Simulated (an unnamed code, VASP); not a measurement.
# GaP in two plane-wave programs, part 2 of 2

Aim: how closely do two programs agree when they are given the same cell, functional and k mesh? The cell is taken from a series of runs on this material, whose earlier steps may have relaxed, scaled, displaced or heated it; both programs get it as it stands.

VASP 6.6.1 and the unnamed code.

So far: The structure; VASP: zone-centre phonons, LDA, pair 1.

**3. The unnamed code: zone-centre phonons, LDA, pair 1**

Level of this step: the unnamed code beside VASP: Kohn-Sham DFT, plane waves, LDA (unnamed code).

The unnamed code runs on its PAW soft_1 files.

The same cell, functional (in two slightly different forms) and mesh now go to the unnamed code, which takes its cutoff from its data sets.

File input.yaml:

```yaml
crystal:
  lattice:
    - [3.8265854245, 0.0, 0.0]
    - [-1.9132927123, 3.2145025817, 0.0]
    - [0.0, 0.0, 24.6]
  atoms:
    - { symbol: Ga, position: [0.3314280524, 0.6628561048, 0.4149210963] }
    - { symbol: P, position: [0.6685719476, 0.3371438952, 0.3980870338] }
  periodic: [true, true, false]
kpoints:
  mp_grid: { grid: [9, 9, 1] }
hamiltonian:
  xc: lda
  pseudopotentials: { kind: paw, paw: { folder: soft_1 }, xc_functional: pbe }
scf:
  occupations: { method: fixed }
output:
  eigenvalues: true
phonons:
  method: dfpt
```

On the command line:

```
> dft run input.yaml --threads 4 --pin off --max-ram 16384MiB --backend cpu --events-out ev --progress --plain --runs-dir out
```

Numbers of over 12 decimals in the logs are rounded to 6 here.

Log:

```text
zone centre: on kpoints.mp_grid the ground state, and the responses unless they are solved on pairs of k-points, stand on 25 of the mesh's 81 k-points, reduced under 2 symmetry operations, with k and −k counted as one. Each operation leaves every solved displacement unchanged or reverses it
Engine: dft, aarch64-unknown-linux-gnu
Pseudopotentials: kind: paw
Pseudopotential: Ga, paw, valence charge 13, recommended cutoff 420 eV (normal), soft_1/Ga.paw
Pseudopotential: P, paw, valence charge 5, recommended cutoff 420 eV (normal), soft_1/P.paw
Functional definition: SPW92
  exchange = slater_x
  correlation = pw_c
Crystal: 2 atoms, lattice volume = 302.594 Å³
Basis set: ecut = 420 eV, 5939 PW (Γ), exchange–correlation on 54×54×360 points (8 copies of the dense FFT grid, shifted against one another)
Bands: 13, of which v1, the nominal top of the filled ones, is band 9 counted from 1 (8 counted from 0)
Symmetry: 2 space group operations
k-points: 25 of 81 (time reversal used)
Non-local potential: Ga, projectors of the file, l = 0: 2, l = 1: 2, l = 2: 3, l = 3: 1
Non-local potential: P, projectors of the file, l = 0: 2, l = 1: 2, l = 2: 1
PAW form: soft (Blöchl's): semilocal exchange-correlation on the pseudo side does not see the compensation charge
PAW frozen core: Ga, regenerated for the run's functional, and the local potential with it (the file was generated under x = pbe(κ = 0.804, μ = 0.219515), c = pbe(β = 0.066725))
PAW frozen core: P, regenerated for the run's functional, and the local potential with it (the file was generated under x = pbe(κ = 0.804, μ = 0.219515), c = pbe(β = 0.066725))
PAW one-centre angular grid: Ga, 590 points (default); XC on 64 Gauss nodes
PAW one-centre angular grid: P, 110 points (default); XC on 64 Gauss nodes
Initial density: superposition of atomic densities (neutral atoms: chi_scale 0, normalization atom)
Initial wavefunctions: pseudopotential atomic-orbital guess
Functional: x = slater, c = lda
SCF iter   1: F=—  HF=-4433.135422 eV  |F-HF|=—  |Δ(HF+E_count)|=         —  Δρ=1.83e-2  dr2=1.70e0  ethr=3.10e-3  ⟨swp⟩=7.8  Hψ=2265  notcnv=0  defer=47
preconditioner: auto → none  [insulator: Δε(μ)=2.414 eV  Ē_g=14.790 eV  n_scr=12 (ndim 8)  ℏωp=9.1 eV  f_vac=0.779  ε∞_Penn≈1.4]
SCF iter   2: F=—  HF=-4432.772251 eV  |F-HF|=—  |Δ(HF+E_count)|=   3.63e-1  Δρ=9.81e-3  dr2=8.27e-1  ethr=3.10e-3  ⟨swp⟩=4.2  Hψ=975  notcnv=0  defer=48
SCF iter   3: F=—  HF=-4432.658755 eV  |F-HF|=—  |Δ(HF+E_count)|=   1.13e-1  Δρ=5.41e-3  dr2=2.62e-1  ethr=3.10e-3  ⟨swp⟩=4.9  Hψ=1119  notcnv=0  defer=50
SCF iter   4: F=—  HF=-4432.613503 eV  |F-HF|=—  |Δ(HF+E_count)|=   4.53e-2  Δρ=2.65e-3  dr2=2.53e-2  ethr=1.46e-3  ⟨swp⟩=3.0  Hψ=559  notcnv=0  defer=50
SCF iter   5: F=—  HF=-4432.608092 eV  |F-HF|=—  |Δ(HF+E_count)|=   5.41e-3  Δρ=8.89e-4  dr2=1.91e-3  ethr=1.41e-4  ⟨swp⟩=3.2  Hψ=730  notcnv=0  defer=50
SCF iter   6: F=—  HF=-4432.608090 eV  |F-HF|=—  |Δ(HF+E_count)|=   2.10e-6  Δρ=2.09e-4  dr2=4.88e-5  ethr=1.06e-5  ⟨swp⟩=3.9  Hψ=720  notcnv=0  defer=50
SCF iter   7: F=—  HF=-4432.608103 eV  |F-HF|=—  |Δ(HF+E_count)|=   1.32e-5  Δρ=4.93e-5  dr2=1.86e-5  ethr=2.71e-7  ⟨swp⟩=3.1  Hψ=642  notcnv=0  defer=50
SCF iter   8: F=—  HF=-4432.608097 eV  |F-HF|=—  |Δ(HF+E_count)|=   5.65e-6  Δρ=1.47e-5  dr2=1.51e-6  ethr=1.03e-7  ⟨swp⟩=2.1  Hψ=407  notcnv=0  defer=50
SCF iter   9: F=—  HF=-4432.608103 eV  |F-HF|=—  |Δ(HF+E_count)|=   6.09e-6  Δρ=2.04e-6  dr2=1.91e-8  ethr=8.37e-9  ⟨swp⟩=3.4  Hψ=644  notcnv=0  defer=49
SCF iter  10: F=—  HF=-4432.608103 eV  |F-HF|=—  |Δ(HF+E_count)|=   6.42e-9  Δρ=2.85e-7  dr2=2.45e-10  ethr=1.06e-10  ⟨swp⟩=3.4  Hψ=750  notcnv=0  defer=49
SCF iter  11: F=-4432.608103 eV  HF=-4432.608103 eV  |F-HF|=1.82e-11  |Δ(HF+E_count)|=  7.28e-11  Δρ=6.64e-8  dr2=1.63e-11  ethr=1.00e-12  ⟨swp⟩=22.6  Hψ=3640  notcnv=0
SCF 1 converged in 11 iterations: F = -4432.608103 eV  dr2 = 1.63e-11
  greatest PAW one-centre occupation: 0.995 electrons in one spin orbital (limit 2), on the Ga atom at site 0 (counted from 0), in its partial waves of l = 2
DFPT response loops at Γ: preconditioner auto → none (the input reference at scf.mixing.eps_inf says where Resta's filter doesn't serve); β = 0.50; Broyden in place of MSR1
SCF converged after 11 iterations
Free energy (F): -4432.608103 eV
Harris-Foulkes:  -4432.608103 eV  (|F-HF|=1.82e-11)
Internal energy: -4432.608103 eV  (E = F + TS)
E sigma→0 (E₀):  -4432.608103 eV
Fermi energy:    -5.539565 eV
--- Per-component energies (eV) ---
  E_band       = -280.738196
  E_kinetic    = 181.139897
  E_local      = -14786.281135  (includes V_loc(G=0)·N_el)
  E_nonlocal   = -58.142230
  E_hartree    = 7457.674481
  E_xc         = -135.013175
  E_vxc        = -117.278641  (∫ρ·V_xc dr)
  E_paw        = -2443.280275  (= ΣΔE_a)
  E_vpaw       = -415.524793  (= ΣTr[D̂ρ^β])
  E_aug_tail   = -0.000215  (compensation charges beyond the density's cutoff)
  E_ewald      = 5349.448716
  E_core_change = 1.845833  (= ΣΔE_core)
  E_smearing   = -0.000000  (= −TS)
  E_closure    = 0.000000  (closes the sum)
  Σ components = -4432.608103   (vs F -4432.608103, Δ=0.00e0)
--- Band table (eV; the first three rows and the last of 25) ---
  k-point 0: bands = [... 5 lower, -16.8875, -8.0990, -5.9620, -5.6728, -3.2697, -1.7693 (-1.7693°), -0.5957, -0.4028]
  k-point 1: bands = [... 5 lower, -16.7445, -7.9944, -6.7816, -6.2480, -2.6273, -1.6193 (-1.6193°), -0.3747, -0.0502]
  k-point 2: bands = [... 5 lower, -16.3218, -8.8053, -7.3749, -6.8281, -2.6306, -1.6052 (-1.6052°), 0.1770, 0.4345]
  k-point 24: bands = [... 5 lower, -15.4019, -10.9346, -8.3689, -6.4404, -2.6023, 0.0226 (0.0226°), 0.3523, 1.1203]
  ° read free of the cell's end (the report's vacuum.weakly_bound_levels)
--- Phonons (Γ-DFPT): 6 representative perturbations + reference, on 25 of 81 k-points (Σ response iterations 22) ---
  k mesh reduced under 2 symmetry operations, with k and −k counted as one. Each operation leaves every solved displacement unchanged or reverses it
  ASR residual: 2.126e-4 → 0.000e0 eV/Å²; symmetrization residual: 3.882e-6 eV/Å²
  ASR residual per site (eV/Å²): 2.13e-4 7.99e-5
  Γ frequencies (cm⁻¹): 0.00 0.00 0.00 144.53 450.36 452.94
  non-analytic LO–TO correction: not included (Born effective charges unavailable; polar crystals: no LO–TO splitting at Γ)
```

Elapsed: 15 s, on 4 threads of Arm Neoverse V2, shared host; peak memory 0.73 GiB.

In the SCF lines HF is the Harris–Foulkes energy and dr2 the Hartree energy of the density residual, in eV; the loop may stop once dr2 is under the threshold and the program's other checks hold. Hψ counts applications of the Hamiltonian.

**4. Side by side**

Known differences besides the potentials themselves: fixed occupations in the unnamed code, narrow Gaussian smearing in VASP; the unnamed code cuts the interaction across the vacuum, VASP repeats the sheet without a dipole correction; the cutoff is 420 eV in the unnamed code and 500 eV in VASP; VASP's log shows a relativistic correction to its local exchange, the unnamed code's none. Total energies have different zeros and are not compared.

The two programs side by side:

| quantity | unnamed code | VASP | difference |
| --- | --- | --- | --- |
| optical mode 1 (cm⁻¹) | 144.5 | 144.8 | -0.16 % |
| optical mode 2 (cm⁻¹) | 450.4 | 449.6 | +0.16 % |
| optical mode 3 (cm⁻¹) | 452.9 | 452.0 | +0.20 % |

Modes are paired by rising frequency, not by their patterns, so a pair may set unlike modes beside each other; they are those without the splitting of longitudinal modes. Where the cell holds vacuum, a pressure given here is an average over it and none of the material.

**5. The unnamed code: zone-centre phonons, LDA, pair 2**

Second derivatives magnify differences that forces hide, and they need a tight electronic threshold.

The cell is taken from a series of runs on this material, whose earlier steps may have relaxed, scaled, displaced or heated it; both programs get it as it stands.

input.yaml, the sections that differ from step 3:

```yaml
crystal:
  lattice:
    - [3.7883195703, 0.0, 0.0]
    - [-1.8941597851, 3.2807809855, 0.0]
    - [0.0, 0.0, 24.6]
  atoms:
    - { symbol: Ga, position: [0.3333333333, 0.6666666667, 0.414419116] }
    - { symbol: P, position: [0.6666666667, 0.3333333333, 0.3985890141] }
  periodic: [true, true, false]
# kpoints, hamiltonian, scf, output, phonons: as in step 3
```

Log:

```text
[...]
Crystal: 2 atoms, lattice volume = 305.745 Å³
Basis set: ecut = 420 eV, 5987 PW (Γ), exchange–correlation on 54×54×360 points (8 copies of the dense FFT grid, shifted against one another)
Bands: 13, of which v1, the nominal top of the filled ones, is band 9 counted from 1 (8 counted from 0)
Symmetry: 6 space group operations
k-points: 25 of 81 (irreducible under 2 space group operations, time reversal used)
[...]
k-point 2: bands = [... 5 lower, -16.3336, -8.9828, -7.3766, -6.7111, -2.4998, -1.5767 (-1.5767°), 0.0545, 0.4065]
  k-point 24: bands = [... 5 lower, -15.3637, -10.9676, -8.4381, -6.3934, -2.5887, -0.3218, 0.2161, 0.8973]
  ° read free of the cell's end (the report's vacuum.weakly_bound_levels)
[...]
ASR residual: 8.941e-5 → 0.000e0 eV/Å²; symmetrization residual: 6.374e-6 eV/Å²
  ASR residual per site (eV/Å²): 8.94e-5 4.75e-5
  Γ frequencies (cm⁻¹): 0.00 0.00 0.00 135.78 447.32 447.32
[...]
[key lines of the parts left out:]
SCF converged after 11 iterations
Free energy (F): -4432.625786 eV
Fermi energy:    -5.543136 eV
```

Wall time 13 s (4 threads of Arm Neoverse V2, shared host); peak memory 0.73 GiB.

**6. VASP: zone-centre phonons, LDA, pair 2**

The same cell, functional (in two slightly different forms) and mesh now go to VASP, with its own data sets.

File INCAR:

```
SYSTEM = GaP
PREC = Accurate
ENCUT = 500
EDIFF = 1E-08
NELM = 120
ISMEAR = 0
SIGMA = 0.01
LREAL = .FALSE.
ALGO = Normal
GGA = PW92
NBANDS = 15
LORBIT = 11
LWAVE = .FALSE.
LCHARG = .FALSE.
ISIF = 2
IBRION = 8
LASPH = .TRUE.
GGA_COMPAT = .FALSE.
EFERMI = MIDGAP
NELMDL = -8
KPAR = 2
```

File POSCAR:

```
GaP
1.0
    3.7883195703      0.0000000000      0.0000000000
   -1.8941597851      3.2807809855      0.0000000000
    0.0000000000      0.0000000000     24.6000000000
Ga P
1 1
Direct
    0.3333333333      0.6666666667      0.4144191160
    0.6666666666      0.3333333334      0.3985890141
```

File KPOINTS:

```
Automatic mesh
0
Gamma
9 9 1
0 0 0
```

PAW data sets: Ga_d and P (LDA family, release 64).

On the command line:

```
> mpirun -np 2 vasp_std
```

Log:

```text
[banner, memory and clock lines left out]
running    2 mpi-ranks, on    1 nodes
[...]
[... a notice as in an earlier step ...]

 LDA part: xc-table for (Slater(with rela. corr.)+PW92), standard interpolation
 POSCAR, INCAR and KPOINTS ok, starting setup
[...]
entering main loop
       N       E                     dE             d eps       ncg     rms          rms(c)
DAV:   1     0.867039387042E+02    0.86704E+02   -0.71200E+03   400   0.861E+02
DAV:   2    -0.798839859662E+00   -0.87503E+02   -0.82912E+02   446   0.184E+02
DAV:   3    -0.950312258319E+01   -0.87043E+01   -0.86622E+01   458   0.593E+01
DAV:   4    -0.987742696387E+01   -0.37430E+00   -0.37395E+00   523   0.143E+01
[...]
DAV:  29    -0.930564451345E+01   -0.29428E-07   -0.41205E-10   355   0.139E-04    0.579E-05
DAV:  30    -0.930564452773E+01   -0.14289E-07   -0.23763E-10   320   0.892E-05    0.658E-05
DAV:  31    -0.930564453135E+01   -0.36143E-08    0.16410E-12   355   0.601E-05
   1 F= -.93056445E+01 E0= -.93056445E+01  d E =0.000000E+00
[...]
RMM:  12    -0.487019958838E-01   -0.20023E-07    0.20008E-09  2629   0.815E-05    0.401E-06
RMM:  13    -0.487019848440E-01    0.11040E-07   -0.12238E-09  2632   0.453E-05    0.107E-06
RMM:  14    -0.487019829877E-01    0.18563E-08   -0.42305E-09  2481   0.291E-05    0.672E-07
 first order change of Fermi-energy   0.11965E-03
 force on displaced ion       2 direction 1 : -15.713   0.003   0.000
 Linear response progress:
  Degree of freedom:   4/  4
       N       E                     dE             d eps       ncg     rms          rms(c)
RMM:   1    -0.686346628554E-01   -0.68635E-01    0.40347E-02   767   0.139E+00
RMM:   2    -0.687577725583E-01   -0.12311E-03   -0.40342E-03   667   0.399E-01    0.552E-02
RMM:   3    -0.688344533758E-01   -0.76681E-04   -0.38424E-04   731   0.134E-01    0.368E-02
RMM:   4    -0.688593609084E-01   -0.24908E-04   -0.44878E-05   777   0.465E-02    0.239E-02
[...]
RMM:  12    -0.688578083259E-01   -0.10535E-06   -0.96574E-09   768   0.240E-04    0.456E-05
RMM:  13    -0.688579701086E-01   -0.16178E-06   -0.12776E-08   762   0.199E-04    0.284E-05
RMM:  14    -0.688579662465E-01    0.38621E-08   -0.42253E-09   779   0.112E-04    0.171E-05
 first order change of Fermi-energy   0.50904E+00
 force on displaced ion       2 direction 3 :  -0.000  -0.000  -1.458
 Linear response finished
```

Hardware: 2 MPI ranks of Intel Xeon 6975P-C (Granite Rapids), shared host.

Parts of OUTCAR (step 6):

```text
  Total        0.7468015      0.7468015     -0.0067577      0.0000000     -0.0000000      0.0000000
  in kB        3.9134231      3.9134231     -0.0354120      0.0000000     -0.0000000      0.0000000
  external PRESSURE =       2.5971447 kB  Pullay stress =       0.0000000 kB

 POSITION                                       TOTAL-FORCE (eV/Angst)
 -----------------------------------------------------------------------------------
     -0.00000      2.18719     10.19471         0.000000     -0.000000      0.003443
      1.89416      1.09359      9.80529         0.000000      0.000000     -0.003443
 -----------------------------------------------------------------------------------
    total drift:                                0.000000     -0.000000     -0.000170

[... 2 further parts left out ...]
```

**7. Differences**

Both answers:

| quantity | unnamed code | VASP | difference |
| --- | --- | --- | --- |
| optical mode 1 (cm⁻¹) | 135.8 | 136.0 | -0.13 % |
| optical mode 2 to 3 (cm⁻¹) | 447.3 | 446.4 | +0.21 % |

Modes are paired by rising frequency, not by their patterns, so a pair may set unlike modes beside each other; they are those without the splitting of longitudinal modes. Where the cell holds vacuum, a pressure given here is an average over it and none of the material.

**8. VASP: zone-centre phonons, LDA, pair 3**

Second derivatives magnify differences that forces hide, and they need a tight electronic threshold.

INCAR is that of step 6.

File POSCAR:

```
GaP
1.0
    3.7500537161      0.0000000000      0.0000000000
   -1.8750268580      3.3139201874      0.0000000000
    0.0000000000      0.0000000000     24.6000000000
Ga P
1 1
Direct
    0.3345109265      0.6690218531      0.4144303766
    0.6654890734      0.3309781469      0.3985777535
```

KPOINTS is that of step 6.

On the command line:

```
> mpirun -np 2 vasp_std
```

Log:

```text
[... set-up lines as in an earlier step ...]
 entering main loop
       N       E                     dE             d eps       ncg     rms          rms(c)
DAV:   1     0.815857771396E+02    0.81586E+02   -0.70825E+03   878   0.857E+02
DAV:   2    -0.129614553090E+01   -0.82882E+02   -0.78754E+02   970   0.180E+02
DAV:   3    -0.953622513580E+01   -0.82401E+01   -0.81920E+01   969   0.587E+01
DAV:   4    -0.987267637187E+01   -0.33645E+00   -0.33623E+00  1113   0.132E+01
[...]
DAV:  29    -0.930190163301E+01   -0.34896E-07   -0.46379E-10   718   0.113E-04    0.542E-05
DAV:  30    -0.930190164364E+01   -0.10629E-07   -0.10895E-10   697   0.867E-05    0.684E-05
DAV:  31    -0.930190164797E+01   -0.43301E-08   -0.11066E-11   711   0.513E-05
   1 F= -.93019016E+01 E0= -.93019016E+01  d E =0.000000E+00
 Linear response reoptimize wavefunctions to high precision
DAV:   1    -0.930190164871E+01   -0.74215E-09    0.56027E-11   760   0.268E-05
DAV:   2    -0.930190164864E+01    0.71850E-10    0.65053E-11   739   0.149E-05
 Linear response DOF=           6
 Linear response progress:
[...]
RMM:  13    -0.488702794660E-01   -0.20100E-07   -0.37707E-10  1582   0.515E-05    0.448E-06
RMM:  14    -0.488702904355E-01   -0.10970E-07   -0.27259E-10  1579   0.280E-05    0.378E-06
RMM:  15    -0.488702910390E-01   -0.60341E-09   -0.87055E-10  1474   0.264E-05    0.161E-06
 first order change of Fermi-energy   0.63440E-02
 force on displaced ion       2 direction 2 :  -0.000 -15.638  -0.070
 Linear response progress:
  Degree of freedom:   6/  6
       N       E                     dE             d eps       ncg     rms          rms(c)
RMM:   1    -0.687051517088E-01   -0.68705E-01    0.39626E-02  1625   0.139E+00
RMM:   2    -0.687585583183E-01   -0.53407E-04   -0.39735E-03  1404   0.399E-01    0.551E-02
RMM:   3    -0.688332862607E-01   -0.74728E-04   -0.38776E-04  1531   0.135E-01    0.368E-02
RMM:   4    -0.688593017502E-01   -0.26015E-04   -0.43891E-05  1625   0.466E-02    0.240E-02
[...]
RMM:  12    -0.688590477441E-01   -0.23553E-06   -0.15936E-08  1597   0.289E-04    0.390E-05
RMM:  13    -0.688591541360E-01   -0.10639E-06   -0.97783E-09  1501   0.182E-04    0.350E-05
RMM:  14    -0.688591482854E-01    0.58506E-08   -0.39265E-09  1581   0.116E-04    0.113E-05
 first order change of Fermi-energy   0.51000E+00
 force on displaced ion       2 direction 3 :  -0.000  -0.067  -1.463
 Linear response finished
```

OUTCAR, selected parts (step 8):

```text
  Total        1.1115051      0.3816360     -0.0066261      0.0000000      0.0001987      0.0000000
  in kB        5.8251539      2.0000705     -0.0347257      0.0000000      0.0010415      0.0000000
  external PRESSURE =       2.5968329 kB  Pullay stress =       0.0000000 kB

 POSITION                                       TOTAL-FORCE (eV/Angst)
 -----------------------------------------------------------------------------------
     -0.00000      2.21709     10.19499        -0.000000     -0.000124      0.003323
      1.87503      1.09684      9.80501         0.000000      0.000124     -0.003323
 -----------------------------------------------------------------------------------
    total drift:                                0.000000     -0.000754     -0.000544

[... 1 part as in an earlier step ...]

[... 1 further part left out ...]
```

**9. The unnamed code: zone-centre phonons, LDA, pair 3**

The same cell, functional (in two slightly different forms) and mesh now go to the unnamed code, which takes its cutoff from its data sets.

The cell is taken from a series of runs on this material, whose earlier steps may have relaxed, scaled, displaced or heated it; both programs get it as it stands.

input.yaml, the sections that differ from step 5:

```yaml
crystal:
  lattice:
    - [3.7500537161, 0.0, 0.0]
    - [-1.875026858, 3.3139201874, 0.0]
    - [0.0, 0.0, 24.6]
  atoms:
    - { symbol: Ga, position: [0.3345109265, 0.6690218531, 0.4144303766] }
    - { symbol: P, position: [0.6654890735, 0.3309781469, 0.3985777535] }
  periodic: [true, true, false]
# kpoints, hamiltonian, scf, output, phonons: as in step 5
```

On the command line:

```
> dft run input.yaml --threads 4 --pin off --max-ram 16384MiB --backend cpu --events-out ev --progress --plain --runs-dir out
```

Log:

```text
[...]
Crystal: 2 atoms, lattice volume = 305.714 Å³
Basis set: ecut = 420 eV, 5995 PW (Γ), exchange–correlation on 54×54×360 points (8 copies of the dense FFT grid, shifted against one another)
Bands: 13, of which v1, the nominal top of the filled ones, is band 9 counted from 1 (8 counted from 0)
Symmetry: 2 space group operations
k-points: 25 of 81 (time reversal used)
[...]
k-point 2: bands = [... 5 lower, -16.3467, -9.0676, -7.3895, -6.5861, -2.3607, -1.5749 (-1.5749°), 0.0088, 0.3865]
  k-point 24: bands = [... 5 lower, -15.3305, -10.9621, -8.4625, -6.3696, -2.5855, -0.4682, 0.1083, 0.8536]
  ° read free of the cell's end (the report's vacuum.weakly_bound_levels)
[...]
ASR residual: 1.318e-4 → 0.000e0 eV/Å²; symmetrization residual: 3.593e-6 eV/Å²
  ASR residual per site (eV/Å²): 1.32e-4 6.31e-5
  Γ frequencies (cm⁻¹): 0.00 0.00 0.00 135.99 446.15 447.92
[...]
[key lines of the parts left out:]
SCF converged after 11 iterations
Free energy (F): -4432.622059 eV
Fermi energy:    -5.542809 eV
```

Run time: 18 s. Hardware: 4 threads of Arm Neoverse V2, shared host; peak memory 0.73 GiB.

**10. Differences**

Both answers:

```
             quantity  unnamed  VASP  difference
optical mode 1 (cm⁻¹)   136.0  136.1     -0.06 %
optical mode 2 (cm⁻¹)   446.1  445.1     +0.23 %
optical mode 3 (cm⁻¹)   447.9  446.9     +0.22 %
```

Modes are paired by rising frequency, not by their patterns, so a pair may set unlike modes beside each other; they are those without the splitting of longitudinal modes. Where the cell holds vacuum, a pressure given here is an average over it and none of the material.

**11. Outcome**

| Quantity | Value |
| --- | --- |
| r.m.s. difference of the optical zone-centre modes, each program's sorted by frequency (zone-centre phonons, LDA, pair 1) | 0.67 cm⁻¹ |
| r.m.s. difference of the optical zone-centre modes, each program's sorted by frequency (zone-centre phonons, LDA, pair 2) | 0.78 cm⁻¹ |
| r.m.s. difference of the optical zone-centre modes, each program's sorted by frequency (zone-centre phonons, LDA, pair 3) | 0.82 cm⁻¹ |

What this shows: The r.m.s. difference of the optical zone-centre modes, each program's sorted by frequency is 0.67 cm⁻¹ (zone-centre phonons, LDA, pair 1). How closely two codes agree says nothing of how well the functional describes the real material.

[Lines on the potential files, build, host, timing and source positions are cut from VASP's logs without a mark.]

[Logs are printed without paths, hosts, clocks, repeated set-up lines and the standing remarks that a program may print on its own settings, such as how far it seeks lower states.]

[Hosts, paths, dates, database ids (printed as entryN), source tags and the programs' standing remarks are cut or masked in the printed files.]

[VASP runs that did not converge can be left out without a line of their own.]
